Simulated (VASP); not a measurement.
Level of theory: PBEsol GGA, VASP's PBE PAW potentials (set 64) (plane waves; VASP).

A VASP calculation is set up with these files.

### KPOINTS
```
Regular mesh
0
G
  3 3 2
```

**INCAR**
```
ALGO = Normal
EDIFF = 1E-6
ENCUT = 400
GGA = PS
ISIF = 2
ISMEAR = -1
ISPIN = 2
LASPH = .True.
LCHARG = .False.
LMAXMIX = 6
LORBIT = 11
LREAL = .False.
LWAVE = .False.
NELM = 100
PREC = Accurate
SIGMA = 0.02
SYSTEM = Sm2SO2
```

### POSCAR
```
Sm2SO2
1
    3.9023390000     0.0000000000     0.0000000000
   -1.9511700000     3.3795250000     0.0000000000
    0.0000000000     0.0000000000     6.7322030000
Sm S O
2 1 2
Direct
  0.3333330000   0.6666670000   0.2814200000
  0.6666670000   0.3333330000   0.7185800000
  0.0000000000   0.0000000000   0.0000000000
  0.3333330000   0.6666670000   0.6293000000
  0.6666670000   0.3333330000   0.3707000000
```

POTCAR, in this order: Sm S O (PBE.64 set). Program: vasp_std. The INCAR's line for the spin-polarised start is left out here.

The resulting files:

### OUTCAR
```
 ion  position               nearest neighbor table
   1  0.333  0.667  0.281-   5 2.33   5 2.33   5 2.33   4 2.34   3 2.94   3 2.94   3 2.94
   2  0.667  0.333  0.719-   4 2.33   4 2.33   4 2.33   5 2.34   3 2.94   3 2.94   3 2.94
   3  0.000  0.000  0.000-   1 2.94   2 2.94   2 2.94   1 2.94   2 2.94   1 2.94
   4  0.333  0.667  0.629-   2 2.33   2 2.33   2 2.33   1 2.34
   5  0.667  0.333  0.371-   1 2.33   1 2.33   1 2.33   2 2.34
  LATTYP: Found a hexagonal cell.
 ALAT       =     3.9023390000
 C/A-ratio  =     1.7251712370
 Subroutine PRICEL returns:
 Original cell was already a primitive cell.
 Subroutine GETGRP returns: Found 12 space group operations
The static configuration has the point symmetry D_3d.
The dynamic configuration has the point symmetry D_3d.
The overall configuration has the point symmetry D_3d.
 Subroutine INISYM returns: Found 12 space group operations
 Subroutine IBZKPT returns following result:
 Found      6 irreducible k-points:

 Following reciprocal coordinates:
            Coordinates               Weight
  0.000000  0.000000  0.000000      1.000000
  0.333333  0.000000  0.000000      6.000000
  0.333333  0.333333  0.000000      2.000000
  0.000000  0.000000  0.500000      1.000000
  0.333333  0.000000  0.500000      6.000000
  0.333333  0.333333  0.500000      2.000000
   k-points           NKPTS =      6   k-points in BZ     NKDIM =      6   number of bands    NBANDS=     35
   number of dos      NEDOS =    301   number of ions     NIONS =      5
   total plane-waves  NPLWV =  37632
   dimension x,y,z NGX =    28 NGY =   28 NGZ =   48
   dimension x,y,z NGXF=    56 NGYF=   56 NGZF=   96
   ions per type =               2   1   2
   PREC   = accura    normal or accurate (medium, high low for compatibility)
   ISTART =      0    job   : 0-new  1-cont  2-samecut
   ICHARG =      2    charge: 1-file 2-atom 10-const
   ISPIN  =      2    spin polarized calculation?
   LNONCOLLINEAR =      F non collinear calculations
   LSORBIT =      F    spin-orbit coupling
   INIWAV =      1    electr: 0-lowe 1-rand  2-diag
   ENCUT  =  400.0 eV  29.40 Ry    5.42 a.u.   6.36  6.36 10.98*2*pi/ulx,y,z
   NELM   =    100;   NELMIN=  2; NELMDL= -5     # of ELM steps
   EDIFF  = 0.1E-05   stopping-criterion for ELM
   LREAL  =      F    real-space projection
   NLSPLINE    = F    spline interpolate recip. space projectors
   LMAXMIX     =    6 max onsite mixed and CHGCAR
   VOSKOWN=      0    Vosko Wilk Nusair interpolation
   EDIFFG = 0.1E-04   stopping-criterion for IOM
   NSW    =      0    number of steps for IOM
   NBLOCK =      1;   KBLOCK =      1    inner block; outer block
   IBRION =     -1    ionic relax: 0-MD 1-quasi-New 2-CG
   NFREE  =      0    steps in history (QN), initial steepest desc. (CG)
   ISIF   =      2    stress and relaxation
   ISYM   =      2    0-nonsym 1-usesym 2-fastsym
   TEIN   =    0.0    initial temperature
   TEBEG  =    0.0;   TEEND  =   0.0 temperature during run
   SMASS  =  -3.00    Nose mass-parameter (am)
   PSTRESS=    0.0 pullay stress
   NELECT =      50.0000    total number of electrons
   EFERMI =   0.00;   METHOD = LEGACY
   ISMEAR =    -1;   SIGMA  =   0.02  broadening in eV -4-tet -1-fermi 0-gaus
   IALGO  =     38    algorithm
   LDIAG  =      T    sub-space diagonalisation (order eigenvalues)
   IMIX   =      4    mixing-type and parameters
     AMIX     =   0.40;   BMIX     =  1.00
     AMIX_MAG =   1.60;   BMIX_MAG =  1.00
     AMIN     =   0.10
   GGA     = PS    functional components
   VOSKOWN =     0    Vosko Wilk Nusair interpolation
   LHFCALC =     F    Hartree Fock is set to
   LHFONE  =     F    Hartree Fock one center treatment
   AEXX    =    0.0000 exact exchange contribution
   IVDW    =     0    specifies the selected vdW correction
   LEPSILON=     F    determine dielectric tensor
   LRPA    =     F    only Hartree local field effects (RPA)
...
```

OSZICAR:
```
       N       E                     dE             d eps       ncg     rms          rms(c)
DAV:   1     0.408030351613E+03    0.40803E+03   -0.16127E+04  1187   0.426E+03
DAV:   2     0.705129184599E+02   -0.33752E+03   -0.29760E+03  1177   0.436E+02
DAV:   3    -0.351833474399E+02   -0.10570E+03   -0.99109E+02  1324   0.248E+02
DAV:   4    -0.484399459492E+02   -0.13257E+02   -0.13086E+02  1522   0.836E+01
DAV:   5    -0.502821375288E+02   -0.18422E+01   -0.17772E+01  1634   0.280E+01    0.530E+01
DAV:   6    -0.576030394747E+02   -0.73209E+01   -0.68162E+01  1248   0.145E+02    0.305E+02
DAV:   7    -0.609950050007E+02   -0.33920E+01   -0.14726E+01  1552   0.262E+01    0.274E+02
DAV:   8    -0.597994802198E+02    0.11955E+01   -0.21619E+00  1616   0.137E+01    0.177E+02
DAV:   9    -0.482822486494E+02    0.11517E+02   -0.37107E+01  1066   0.219E+02    0.746E+01
DAV:  10    -0.488507377154E+02   -0.56849E+00   -0.12060E+01  1581   0.224E+01    0.374E+01
DAV:  11    -0.491777188452E+02   -0.32698E+00   -0.91626E-01  1530   0.902E+00    0.274E+01
DAV:  12    -0.486833619009E+02    0.49436E+00   -0.58448E-01  1330   0.157E+01    0.197E+01
DAV:  13    -0.484608514224E+02    0.22251E+00   -0.36838E-01  1451   0.113E+01    0.193E+01
DAV:  14    -0.484101301479E+02    0.50721E-01   -0.14595E-01  1616   0.419E+00    0.194E+01
DAV:  15    -0.483284773182E+02    0.81653E-01   -0.12252E-01  1382   0.911E+00    0.162E+01
DAV:  16    -0.483096742976E+02    0.18803E-01   -0.15684E-01  1596   0.641E+00    0.146E+01
DAV:  17    -0.483092900555E+02    0.38424E-03   -0.67873E-02  1616   0.329E+00    0.129E+01
DAV:  18    -0.483152330957E+02   -0.59430E-02   -0.11497E-02  1637   0.126E+00    0.118E+01
DAV:  19    -0.483101025074E+02    0.51306E-02   -0.16228E-02  1420   0.366E+00    0.116E+01
DAV:  20    -0.483112485538E+02   -0.11460E-02   -0.14420E-02  1621   0.174E+00    0.101E+01
DAV:  21    -0.483097219298E+02    0.15266E-02   -0.11306E-02  1493   0.152E+00    0.924E+00
DAV:  22    -0.483105204740E+02   -0.79854E-03   -0.44960E-03  1592   0.115E+00    0.972E+00
DAV:  23    -0.483118537405E+02   -0.13333E-02   -0.25658E-03  1648   0.630E-01    0.987E+00
DAV:  24    -0.483129620748E+02   -0.11083E-02   -0.17481E-03  1616   0.696E-01    0.101E+01
DAV:  25    -0.483122021752E+02    0.75990E-03   -0.54311E-03  1467   0.111E+00    0.111E+01
DAV:  26    -0.483121567264E+02    0.45449E-04   -0.43799E-03  1544   0.712E-01    0.123E+01
DAV:  27    -0.483125183512E+02   -0.36162E-03   -0.67192E-04  1650   0.419E-01    0.123E+01
DAV:  28    -0.483125696613E+02   -0.51310E-04   -0.11837E-03  1484   0.477E-01    0.119E+01
DAV:  29    -0.483127986704E+02   -0.22901E-03   -0.45760E-04  1600   0.263E-01    0.123E+01
DAV:  30    -0.483129249115E+02   -0.12624E-03   -0.26938E-04  1544   0.230E-01    0.127E+01
DAV:  31    -0.483129532839E+02   -0.28372E-04   -0.67460E-05  1661   0.433E-02    0.127E+01
DAV:  32    -0.483129329789E+02    0.20305E-04   -0.51531E-05  1371   0.104E-01    0.130E+01
DAV:  33    -0.483129597341E+02   -0.26755E-04   -0.11564E-04  1554   0.171E-01    0.133E+01
DAV:  34    -0.483129702180E+02   -0.10484E-04   -0.10149E-04  1506   0.127E-01    0.134E+01
DAV:  35    -0.483129416474E+02    0.28571E-04   -0.32423E-05  1266   0.803E-02    0.135E+01
DAV:  36    -0.483129160948E+02    0.25553E-04   -0.29934E-05   923   0.678E-02    0.135E+01
DAV:  37    -0.483129117921E+02    0.43027E-05   -0.91757E-06   859   0.353E-02    0.135E+01
DAV:  38    -0.483129553994E+02   -0.43607E-04   -0.10448E-04  1314   0.115E-01    0.136E+01
DAV:  39    -0.483129887234E+02   -0.33324E-04   -0.36729E-05  1065   0.842E-02    0.136E+01
DAV:  40    -0.483129219954E+02    0.66728E-04   -0.51618E-04  1301   0.292E-01    0.136E+01
DAV:  41    -0.483129877091E+02   -0.65714E-04   -0.51881E-04  1474   0.274E-01    0.137E+01
DAV:  42    -0.483130779998E+02   -0.90291E-04   -0.26141E-05  1455   0.435E-02    0.137E+01
DAV:  43    -0.483130969179E+02   -0.18918E-04   -0.29827E-06   770   0.250E-02    0.137E+01
DAV:  44    -0.483129563941E+02    0.14052E-03   -0.45826E-05  1383   0.953E-02    0.133E+01
DAV:  45    -0.483127794036E+02    0.17699E-03   -0.27537E-04  1446   0.178E-01    0.126E+01
DAV:  46    -0.483126556113E+02    0.12379E-03   -0.60516E-04  1431   0.331E-01    0.120E+01
DAV:  47    -0.483125698224E+02    0.85789E-04   -0.29016E-04  1529   0.227E-01    0.105E+01
DAV:  48    -0.483112145543E+02    0.13553E-02   -0.38738E-03  1466   0.876E-01    0.669E+00
DAV:  49    -0.483119775953E+02   -0.76304E-03   -0.72965E-04  1538   0.219E-01    0.415E+00
DAV:  50    -0.483121595446E+02   -0.18195E-03   -0.70263E-04  1648   0.362E-01    0.289E+00
DAV:  51    -0.483121650653E+02   -0.55207E-05   -0.52333E-04  1478   0.279E-01    0.264E-01
DAV:  52    -0.483122193332E+02   -0.54268E-04   -0.11323E-04  1623   0.142E-01    0.257E-01
DAV:  53    -0.483122250416E+02   -0.57084E-05   -0.41381E-04  1509   0.285E-01    0.178E-01
DAV:  54    -0.483121851529E+02    0.39889E-04   -0.67630E-04  1477   0.329E-01    0.158E-01
DAV:  55    -0.483123032738E+02   -0.11812E-03   -0.59227E-05  1607   0.661E-02    0.723E-02
DAV:  56    -0.483122580793E+02    0.45194E-04   -0.33404E-04  1317   0.228E-01    0.215E-01
DAV:  57    -0.483123069405E+02   -0.48861E-04   -0.24106E-05  1153   0.645E-02    0.118E-01
DAV:  58    -0.483123065600E+02    0.38045E-06   -0.66130E-06  1134   0.303E-02
   1 F= -.48312307E+02 E0= -.48301576E+02  d E =-.214619E-01  mag=     9.9999
```

OUTCAR:
```
------------------------ aborting loop because EDIFF is reached ----------------------------------------
  FORCE on cell =-STRESS in cart. coord.  units (eV):
  Direction    XX          YY          ZZ          XY          YZ          ZX
  --------------------------------------------------------------------------------------
  Total       -3.9282923     -3.9282930     -4.3009143      0.0000006      0.0000000      0.0000000
  in kB      -70.8886189    -70.8886311    -77.6128287      0.0000105      0.0000000      0.0000000
  external PRESSURE =     -73.1300262 kB  Pullay stress =       0.0000000 kB
  volume of cell :       88.78
      direct lattice vectors                 reciprocal lattice vectors
     3.902339000  0.000000000  0.000000000     0.256256568  0.147949824  0.000000000
    -1.951170000  3.379525000  0.000000000     0.000000000  0.295899572  0.000000000
     0.000000000  0.000000000  6.732203000     0.000000000  0.000000000  0.148539787
 POSITION                                       TOTAL-FORCE (eV/Angst)
 -----------------------------------------------------------------------------------
     -0.00000      2.25302      1.89458        -0.000000      0.000000      0.135014
      1.95117      1.12651      4.83763         0.000000     -0.000000     -0.135014
      0.00000      0.00000      0.00000         0.000000      0.000000     -0.000000
     -0.00000      2.25302      4.23658         0.000000     -0.000000     -0.037196
      1.95117      1.12651      2.49563         0.000000      0.000000      0.037196
 -----------------------------------------------------------------------------------
    total drift:                                0.000000     -0.000000      0.000000
  FREE ENERGIE OF THE ION-ELECTRON SYSTEM (eV)
  ---------------------------------------------------
  free  energy   TOTEN  =       -48.3123065600 eV

  energy  without entropy=      -48.2908447029  energy(sigma->0) =      -48.30157563

 total charge

# of ion       s       p       d       f       tot
--------------------------------------------------
    1        2.022   5.649   0.518   5.274  13.463
    2        2.022   5.649   0.518   5.274  13.463
    3        1.319   2.413   0.000   0.000   3.732
    4        1.589   3.430   0.000   0.000   5.019
    5        1.589   3.430   0.000   0.000   5.019
--------------------------------------------------
tot          8.541  20.570   1.036  10.548  40.695

 magnetization (x)

# of ion       s       p       d       f       tot
--------------------------------------------------
    1       -0.013  -0.082   0.056   5.107   5.067
    2       -0.013  -0.082   0.056   5.107   5.067
    3       -0.007  -0.154   0.000   0.000  -0.161
    4       -0.005  -0.146   0.000   0.000  -0.152
    5       -0.005  -0.146   0.000   0.000  -0.152
--------------------------------------------------
tot         -0.044  -0.611   0.112  10.213   9.670
```
(Selected blocks of OUTCAR.)

At this cut-off the stress carries a Pulay error, which pulls relaxed volumes low.  The run has a spin-polarised start. Other spin orders were not tried in this run. The Sm 4f electrons are in the valence, with no Hubbard U and no spin–orbit coupling. At this level the run ends as a metal, with a partly filled 4f band at the Fermi level, whereas real Sm2O2S is an insulator, so the energy, forces and stress belong to a wrong electronic state.

The structure comes from a computed database's Sm2SO2 entry; how it stands against other phases isn't given here. The cell was not relaxed at this level. The k-mesh is coarse (spacing up to 0.62 per Å, 2π included), so the numbers may not be converged in it. The run is one of a series of settings (KPOINTS 3×3×2 Γ-centred mesh against the base run), some of them coarse on purpose.
